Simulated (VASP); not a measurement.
**A slab model of W(110)-c(2x2)-Na, hollow site**

Aim: model W(110)-c(2x2)-Na, hollow site by a slab and find how far its highest filled level lies below the vacuum.

Method: LDA; plane waves and PAW (W, Na), in VASP 6.6.1.

## Step 1: Set-up

The cell holds 9 atoms: 8 W and 1 Na. Its edges and angles: a = 4.469 Å, b = 3.160 Å, c = 26.683 Å, α = 90.0°, β = 90.0°, γ = 90.0°. Vacuum lies along c.

As a file:

```cif
data_structure
_symmetry_space_group_name_H-M 'P 1'
_symmetry_Int_Tables_number 1
_cell_length_a 4.4689
_cell_length_b 3.1600
_cell_length_c 26.6833
_cell_angle_alpha 90.000
_cell_angle_beta 90.000
_cell_angle_gamma 90.000
_cell_volume 376.82
loop_
_atom_site_label
_atom_site_type_symbol
_atom_site_fract_x
_atom_site_fract_y
_atom_site_fract_z
_atom_site_occupancy
W1 W 0.00000 0.00000 0.31855 1
W2 W 0.50000 0.50000 0.31855 1
W3 W 0.00000 0.50000 0.40229 1
W4 W 0.50000 0.00000 0.40229 1
W5 W 0.00000 0.00000 0.48603 1
W6 W 0.50000 0.50000 0.48603 1
W7 W 0.00000 0.50000 0.56977 1
W8 W 0.50000 0.00000 0.56977 1
Na9 Na 0.84000 0.00000 0.68145 1
```

## Step 2: Relaxing the slab

All atoms relax at the fixed cell.

Input file INCAR:

```
SYSTEM = NaW8
PREC = Normal
ENCUT = 300
EDIFF = 1E-05
NELM = 120
ISMEAR = -1
SIGMA = 0.1
LREAL = .FALSE.
ALGO = Fast
GGA = CA
NBANDS = 33
LASPH = .TRUE.
LORBIT = 11
LWAVE = .FALSE.
LCHARG = .FALSE.
KPAR = 4
IBRION = 2
NSW = 40
ISIF = 2
EDIFFG = -0.03
POTIM = 0.4
MAXMIX = 40
IDIPOL = 3
LDIPOL = .TRUE.
DIPOL = 0.5 0.5 0.471
```

Input file POSCAR:

```
NaW8
1.0
    4.4689148571      0.0000000000      0.0000000000
    0.0000000000      3.1600000000      0.0000000000
    0.0000000000      0.0000000000     26.6833161240
W Na
8 1
Direct
    0.0000000000      0.0000000000      0.3185511111
    0.5000000000      0.5000000000      0.3185511111
    0.0000000000      0.5000000000      0.4022909813
    0.5000000000      0.0000000000      0.4022909813
    0.0000000000      0.0000000000      0.4860308515
    0.5000000000      0.5000000000      0.4860308515
    0.0000000000      0.5000000000      0.5697707217
    0.5000000000      0.0000000000      0.5697707217
    0.8400000000      0.0000000000      0.6814488889
```

Input file KPOINTS:

```
Automatic mesh
0
Gamma
6 9 1
0 0 0
```

The projector-augmented-wave data sets are W and Na (LDA family, release 64).

Launch:

```sh
mpirun -np 4 vasp_std
```

The program printed:

```text
[banner, memory and clock lines left out]
running    4 mpi-ranks, on    1 nodes
 distrk:  each k-point on    1 cores,    4 groups
 distr:  one band on    1 cores,    1 groups

 POSCAR found type information on POSCAR W Na
 POSCAR found :  2 types and       9 ions
 LDA part: xc-table for (Slater(with rela. corr.)+CA(PZ))
 , standard interpolation
 POSCAR, INCAR and KPOINTS ok, starting setup
 FFT: planning ... GRIDC
 FFT: planning ... GRID_SOFT
 FFT: planning ... GRID
 WAVECAR not read
 entering main loop
       N       E                     dE             d eps       ncg     rms          rms(c)
DAV:   1     0.180916744558E+03    0.18092E+03   -0.12910E+04  1320   0.741E+02
DAV:   2    -0.856939956240E+02   -0.26661E+03   -0.25171E+03  1905   0.184E+02
DAV:   3    -0.114256394183E+03   -0.28562E+02   -0.27224E+02  1679   0.647E+01
DAV:   4    -0.116220275114E+03   -0.19639E+01   -0.19249E+01  2184   0.163E+01
DAV:   5    -0.116293412446E+03   -0.73137E-01   -0.72289E-01  2175   0.292E+00    0.562E+01
RMM:   6    -0.110998733526E+03    0.52947E+01   -0.10252E+01  1407   0.112E+01    0.251E+01
RMM:   7    -0.117703522146E+03   -0.67048E+01   -0.24477E+01  1664   0.141E+01    0.121E+01
RMM:   8    -0.124794387175E+03   -0.70909E+01   -0.35514E+01  1846   0.149E+01    0.144E+01
RMM:   9    -0.109223555510E+03    0.15571E+02   -0.10311E+01  1546   0.935E+00    0.402E+00
RMM:  10    -0.109150272598E+03    0.73283E-01   -0.19790E+00  1820   0.459E+00    0.265E+00
RMM:  11    -0.108962377948E+03    0.18789E+00   -0.62128E-01  1785   0.192E+00    0.150E+00
RMM:  12    -0.108946293034E+03    0.16085E-01   -0.21344E-01  1890   0.104E+00    0.114E+00
RMM:  13    -0.108936973835E+03    0.93192E-02   -0.77126E-02  1790   0.609E-01    0.489E-01
RMM:  14    -0.108935642039E+03    0.13318E-02   -0.37189E-02  1760   0.404E-01    0.157E-01
RMM:  15    -0.108935286671E+03    0.35537E-03   -0.86836E-03  1934   0.205E-01    0.113E-01
RMM:  16    -0.108935061540E+03    0.22513E-03   -0.35988E-03  1734   0.119E-01    0.620E-02
RMM:  17    -0.108935377286E+03   -0.31575E-03   -0.15119E-03  1838   0.650E-02    0.332E-02
RMM:  18    -0.108935373926E+03    0.33596E-05   -0.53996E-04  1548   0.379E-02    0.114E-02
RMM:  19    -0.108935509604E+03   -0.13568E-03   -0.36033E-04  1143   0.219E-02    0.899E-03
RMM:  20    -0.108935624393E+03   -0.11479E-03   -0.16267E-04   962   0.155E-02    0.825E-03
RMM:  21    -0.108935704417E+03   -0.80024E-04   -0.15124E-04   917   0.121E-02    0.582E-03
RMM:  22    -0.108935758541E+03   -0.54124E-04   -0.77269E-05   903   0.102E-02    0.233E-03
RMM:  23    -0.108935782311E+03   -0.23770E-04   -0.75214E-05   813   0.813E-03    0.147E-03
RMM:  24    -0.108935793106E+03   -0.10795E-04   -0.40136E-05   690   0.647E-03    0.106E-03
RMM:  25    -0.108935799168E+03   -0.60615E-05   -0.42905E-05   559   0.523E-03
   1 F= -.10893580E+03 E0= -.10882155E+03  d E =-.108936E+03
 curvature:   0.00 expect dE= 0.000E+00 dE for cont linesearch  0.000E+00
 trial: gam= 0.00000 g(F)=  0.190E+00 g(S)=  0.000E+00 ort = 0.000E+00 (trialstep = 0.100E+01)
 search vector abs. value=  0.190E+00
 bond charge predicted
       N       E                     dE             d eps       ncg     rms          rms(c)
DAV:   1    -0.109057448308E+03   -0.12166E+00   -0.19687E+01  1322   0.184E+01    0.116E+00
RMM:   2    -0.109150660605E+03   -0.93212E-01   -0.36764E-01  1436   0.224E+00    0.110E+00
RMM:   3    -0.109102383346E+03    0.48277E-01   -0.24397E-01  1606   0.136E+00    0.594E-01
RMM:   4    -0.109069201893E+03    0.33181E-01   -0.59094E-02  1473   0.880E-01    0.446E-01
RMM:   5    -0.109065742616E+03    0.34593E-02   -0.11055E-02  1586   0.387E-01    0.120E-01
RMM:   6    -0.109066449391E+03   -0.70678E-03   -0.47700E-03  1880   0.169E-01    0.936E-02
RMM:   7    -0.109067344467E+03   -0.89508E-03   -0.14354E-03  1769   0.827E-02    0.710E-02
RMM:   8    -0.109067598144E+03   -0.25368E-03   -0.59517E-04  1670   0.532E-02    0.460E-02
RMM:   9    -0.109067915727E+03   -0.31758E-03   -0.24602E-04  1364   0.324E-02    0.319E-02
RMM:  10    -0.109068182080E+03   -0.26635E-03   -0.19838E-04  1224   0.234E-02    0.164E-02
RMM:  11    -0.109068296382E+03   -0.11430E-03   -0.17747E-04  1032   0.166E-02    0.917E-03
RMM:  12    -0.109068348800E+03   -0.52418E-04   -0.51463E-05   954   0.142E-02    0.548E-03
RMM:  13    -0.109068376977E+03   -0.28177E-04   -0.31459E-05   898   0.119E-02    0.200E-03
RMM:  14    -0.109068384570E+03   -0.75934E-05   -0.22063E-05   812   0.904E-03
   2 F= -.10906838E+03 E0= -.10895359E+03  d E =-.132585E+00
[... from here on, the cycles between the ionic steps are left out ...]
   3 F= -.10908973E+03 E0= -.10897423E+03  d E =-.153933E+00
   4 F= -.10914770E+03 E0= -.10903353E+03  d E =-.579659E-01
   5 F= -.10921141E+03 E0= -.10910021E+03  d E =-.121679E+00
   6 F= -.10923661E+03 E0= -.10912488E+03  d E =-.251976E-01
   7 F= -.10924855E+03 E0= -.10913627E+03  d E =-.371383E-01
   8 F= -.10926570E+03 E0= -.10915364E+03  d E =-.171521E-01
   9 F= -.10929665E+03 E0= -.10918540E+03  d E =-.481011E-01
  10 F= -.10929901E+03 E0= -.10918816E+03  d E =-.504608E-01
  11 F= -.10930778E+03 E0= -.10919940E+03  d E =-.876480E-02
  12 F= -.10930856E+03 E0= -.10919969E+03  d E =-.954556E-02
  13 F= -.10931010E+03 E0= -.10920133E+03  d E =-.154284E-02
  14 F= -.10931218E+03 E0= -.10920364E+03  d E =-.362227E-02
  15 F= -.10931359E+03 E0= -.10920496E+03  d E =-.141303E-02
  16 F= -.10931654E+03 E0= -.10920769E+03  d E =-.435742E-02
  17 F= -.10931691E+03 E0= -.10920768E+03  d E =-.473500E-02
  18 F= -.10931764E+03 E0= -.10920856E+03  d E =-.545806E-02
  19 F= -.10931861E+03 E0= -.10920951E+03  d E =-.973461E-03
  20 F= -.10932101E+03 E0= -.10921192E+03  d E =-.337291E-02
  21 F= -.10932359E+03 E0= -.10921449E+03  d E =-.595754E-02
  22 F= -.10932628E+03 E0= -.10921752E+03  d E =-.268586E-02
  23 F= -.10932921E+03 E0= -.10922118E+03  d E =-.561479E-02
  24 F= -.10933134E+03 E0= -.10922338E+03  d E =-.213203E-02
  25 F= -.10933613E+03 E0= -.10922841E+03  d E =-.692101E-02
  26 F= -.10933806E+03 E0= -.10923089E+03  d E =-.885445E-02
  27 F= -.10933862E+03 E0= -.10923126E+03  d E =-.941233E-02
  28 F= -.10934403E+03 E0= -.10923674E+03  d E =-.540953E-02
  29 F= -.10934769E+03 E0= -.10924049E+03  d E =-.906426E-02
  30 F= -.10935086E+03 E0= -.10924435E+03  d E =-.317322E-02
  31 F= -.10935093E+03 E0= -.10924453E+03  d E =-.324484E-02
  32 F= -.10935134E+03 E0= -.10924482E+03  d E =-.411157E-03
  33 F= -.10935140E+03 E0= -.10924491E+03  d E =-.469726E-03
  34 F= -.10935140E+03 E0= -.10924490E+03  d E =-.471435E-03
  35 F= -.10935140E+03 E0= -.10924490E+03  d E =-.474788E-03
 curvature:  -0.69 expect dE=-0.111E-03 dE for cont linesearch -0.488E-08
 trial: gam= 0.26772 g(F)=  0.160E-03 g(S)=  0.000E+00 ort =-0.293E-05 (trialstep = 0.186E+01)
 search vector abs. value=  0.245E-03
 bond charge predicted
       N       E                     dE             d eps       ncg     rms          rms(c)
DAV:   1    -0.109351534721E+03   -0.13053E-03   -0.76222E-02  1324   0.117E+00    0.497E-02
RMM:   2    -0.109351531722E+03    0.29990E-05   -0.80947E-04  1395   0.134E-01    0.503E-02
RMM:   3    -0.109351495195E+03    0.36527E-04   -0.32708E-04  1670   0.607E-02    0.303E-02
RMM:   4    -0.109351486463E+03    0.87321E-05   -0.86625E-05  1424   0.315E-02
  36 F= -.10935149E+03 E0= -.10924496E+03  d E =-.817147E-04
 trial-energy change:   -0.000082  1 .order   -0.000130   -0.000296    0.000036
 step:   1.3269(harm=  1.6559)  dis= 0.00196  next Energy=  -109.351493 (dE=-0.881E-04)
 reached required accuracy - stopping structural energy minimisation
```

Run time: 7.7 min. Hardware: 4 MPI ranks of Intel Xeon Platinum 8259CL at 2.50GHz (Skylake/Cascade Lake), shared host; peak memory 0.88 GiB.

Lines that name or quote the potential files are left out of all logs, and their timing lines are given in words.

Parts of OUTCAR (step 2):

```text
ion  position               nearest neighbor table
   1  0.000  0.000  0.319-   2 2.74   2 2.74   2 2.74   2 2.74   3 2.74   3 2.74   4 3.16   4 3.16

  LATTYP: Found a simple orthorhombic cell.
 ALAT       =     3.1600000000
 B/A-ratio  =     1.4142135624
 C/A-ratio  =     8.4440873810

 Subroutine GETGRP returns: Found  2 space group operations
 (whereof  2 operations were pure point group operations)

The static configuration has the point symmetry C_1h.

 Found     20 irreducible k-points:

   k-points           NKPTS =     20   k-points in BZ     NKDIM =     20   number of bands    NBANDS=     33

   dimension x,y,z NGX =    20 NGY =   14 NGZ =  120
   dimension x,y,z NGXF=    40 NGYF=   28 NGZF=  240

   ENCUT  =  300.0 eV  22.05 Ry    4.70 a.u.   6.31  4.46 37.68*2*pi/ulx,y,z

   NELECT =      49.0000    total number of electrons

 k-points in reciprocal lattice and weights: Automatic mesh
   0.00000000  0.00000000  0.00000000       0.019
   0.16666667  0.00000000  0.00000000       0.037
   0.33333333  0.00000000  0.00000000       0.037
   0.50000000  0.00000000  0.00000000       0.019
   0.00000000  0.11111111  0.00000000       0.037
   0.16666667  0.11111111  0.00000000       0.074
   0.33333333  0.11111111  0.00000000       0.074
   0.50000000  0.11111111  0.00000000       0.037
   0.00000000  0.22222222  0.00000000       0.037
[...]
0.33333333  0.44444444  0.00000000       0.074
   0.50000000  0.44444444  0.00000000       0.037

 dipolmoment           0.000000      0.000000     -0.205332 electrons x Angstroem

 average (electrostatic) potential at core
       1 -45.3926       2 -45.3955       3 -45.5004       4 -45.5001       5 -45.4592
       6 -45.4740       7 -45.2557       8 -45.4271       9 -44.2390

 E-fermi :   0.5027

 k-point     1 :       0.0000    0.0000    0.0000
  band No.  band energies     occupation
    ...
     19      -0.8087      2.00000
     20      -0.7103      1.99999
     21      -0.6223      1.99997
     22      -0.2851      1.99924
     23       0.5640      0.70286
     24       1.0248      0.01075
     25       1.0644      0.00725
     26       1.0950      0.00534
     27       1.3718      0.00034
     28       1.5922      0.00004
    ...

 k-point     2 :       0.1667    0.0000    0.0000
  band No.  band energies     occupation
    ...
     20      -0.6883      1.99999
     21      -0.4883      1.99990
     22      -0.4627      1.99987
     23       0.1711      1.92997
     24       0.3154      1.73361
     25       0.7557      0.14765
     26       0.8970      0.03805
     27       1.2447      0.00120
     28       1.2768      0.00087
     29       1.4644      0.00013
    ...

 k-point     3 :       0.3333    0.0000    0.0000
  band No.  band energies     occupation
    ...
     22      -0.4240      1.99981
     23       0.0298      1.98248
     24       0.0305      1.98237
     25       0.0843      1.96999
     26       0.3349      1.68548
     27       0.6289      0.44144
     28       0.7537      0.15037
     29       0.9476      0.02311
     30       1.0652      0.00719
     31       1.2784      0.00086
    ...

  Total      -10.7484731    -14.0807562     -0.3588132      0.0000000      0.0000000      0.1468760
  in kB      -45.7012830    -59.8697711     -1.5256328      0.0000000      0.0000000      0.6244998
  external PRESSURE =     -35.6988956 kB  Pullay stress =       0.0000000 kB

  energy-cutoff  :      300.00
  volume of cell :      376.82
      direct lattice vectors                 reciprocal lattice vectors
     4.468914857  0.000000000  0.000000000     0.223767969  0.000000000  0.000000000
     0.000000000  3.160000000  0.000000000     0.000000000  0.316455696  0.000000000
     0.000000000  0.000000000 26.683316124     0.000000000  0.000000000  0.037476601

 POSITION                                       TOTAL-FORCE (eV/Angst)
 -----------------------------------------------------------------------------------
      4.39540      0.00000      8.69282        -0.017752      0.000000     -0.000327
      2.15994      1.58000      8.69490        -0.003142      0.000000      0.001965
      4.39208      1.58000     10.80063         0.004106      0.000000     -0.005905
      2.15789      0.00000     10.80436        -0.001159      0.000000     -0.007286
      4.38878      0.00000     12.99645        -0.004359      0.000000      0.006624
      2.15404      1.58000     13.00468        -0.001500      0.000000      0.004662
      4.38536      1.58000     15.11100         0.002343      0.000000     -0.000720
      2.14992      0.00000     15.16713         0.021380      0.000000      0.000726
      4.38397      0.00000     17.72483         0.000083      0.000000      0.000261
 -----------------------------------------------------------------------------------
    total drift:                                0.000323     -0.000000      0.001199

  FREE ENERGIE OF THE ION-ELECTRON SYSTEM (eV)
  ---------------------------------------------------
  free  energy   TOTEN  =      -109.3514864625 eV

  energy  without entropy=     -109.1384413992  energy(sigma->0) =     -109.24496393

 reached required accuracy - stopping structural energy minimisation

 vacuum level on the upper side and lower side of the slab         2.931         5.555

 total charge
# of ion       s       p       d       tot
------------------------------------------
    1        0.692   0.542   4.185   5.419
    2        0.692   0.542   4.183   5.418
    3        0.697   0.719   4.339   5.754
    4        0.696   0.720   4.336   5.752
    5        0.693   0.710   4.337   5.740
    6        0.689   0.709   4.317   5.715
    7        0.692   0.583   4.222   5.497
    8        0.680   0.553   4.155   5.388
    9        0.113   0.039   0.000   0.152
--------------------------------------------------
tot          5.646   5.116  34.074  44.836

[... 3 further parts left out ...]
```

CONTCAR:

```
NaW8
   1.00000000000000
     4.4689148570999997    0.0000000000000000    0.0000000000000000
     0.0000000000000000    3.1600000000000001    0.0000000000000000
     0.0000000000000000    0.0000000000000000   26.6833161240000010
  W               Na
     8     1
Direct
     0.9835493267446109    0.0000000000000000    0.3257774881428371
     0.4833259453588517    0.5000000000000000    0.3258552520164215
     0.9828058603183815    0.5000000000000000    0.4047707830174830
     0.4828676236539460    0.0000000000000000    0.4049108210069932
     0.9820678027849807    0.0000000000000000    0.4870628925301602
     0.4820043234828314    0.5000000000000000    0.4873710515017480
     0.9813041132304537    0.5000000000000000    0.5663090754515769
     0.4810829449397291    0.0000000000000000    0.5684124239658693
     0.9809920594862191    0.0000000000000000    0.6642664324669083
```

This run has no spin polarisation. Its electron count is odd, so without a moment it is a metal by construction. The data sets W and Na keep the semicore shell frozen, which is cheaper and a little less accurate. The run keeps the 2 symmetry operations of its start, so it cannot find a distortion of lower symmetry.

The steps of the relaxation (22 of 36):

```csv
step,energy less that of the first step (eV),largest force (eV/Å)
1,0.0000,1.1269
3,-0.1539,0.5589
4,-0.2119,0.4986
6,-0.3008,0.4382
8,-0.3299,0.3368
9,-0.3609,0.3240
11,-0.3720,0.1634
13,-0.3743,0.1308
14,-0.3764,0.1131
16,-0.3807,0.1136
18,-0.3818,0.1692
19,-0.3828,0.1443
21,-0.3878,0.1510
23,-0.3934,0.1569
24,-0.3955,0.1353
26,-0.4023,0.2438
28,-0.4082,0.1295
29,-0.4119,0.1290
31,-0.4151,0.0595
33,-0.4156,0.0351
34,-0.4156,0.0385
36,-0.4157,0.0214
```

The atoms that moved most (Å):

```csv
atom,dx,dy,dz,length
Na9,0.630,0.000,-0.458,0.779
W2,-0.075,0.000,0.195,0.209
W1,-0.074,0.000,0.193,0.206
W7,-0.084,0.000,-0.092,0.125
W4,-0.077,0.000,0.070,0.104
W3,-0.077,0.000,0.066,0.101
W8,-0.085,0.000,-0.036,0.092
W6,-0.080,0.000,0.036,0.088
```

The relaxed structure:

```xyz
9
Lattice="4.4689 0.0000 0.0000 0.0000 3.1600 0.0000 0.0000 0.0000 26.6833" Properties=species:S:1:pos:R:3
W    -0.0735    0.0000    8.6928
W     2.1599    1.5800    8.6949
W    -0.0768    1.5800   10.8006
W     2.1579    0.0000   10.8044
W    -0.0801    0.0000   12.9965
W     2.1540    1.5800   13.0047
W    -0.0836    1.5800   15.1110
W     2.1499    0.0000   15.1671
Na    4.3840    0.0000   17.7248
```

This step gave:

- electronic cycles: 256
- electrons: 49
- free energy (TOTEN): -109.3515 eV
- energy at zero smearing: -109.2450 eV
- Fermi energy: 0.5027 eV
- metallic: yes
- dipole moment: 0, 0, -0.2053 e·Å

The run ended after 36 ionic steps, 0.416 eV below its first step, once the forces on the free atoms met EDIFFG = -0.03.

VASP counts the dipole in electrons times Å, so a positive number points the physical dipole along −c.

(Continued in part 2 of 3.)

[Lines on the potential files, build, host, timing and source positions are cut from VASP's logs without a mark.]

[Logs are printed without paths, hosts, clocks, repeated set-up lines and the standing remarks that a program may print on its own settings, such as how far it seeks lower states.]

[Hosts, paths, dates, database ids (printed as entryN), source tags and the programs' standing remarks are cut or masked in the printed files.]

[Runs that stopped without an error message from VASP are left out.]

[In band tables of VASP the shares of atoms and orbitals are scaled to a sum of 1 inside the atoms' spheres.]
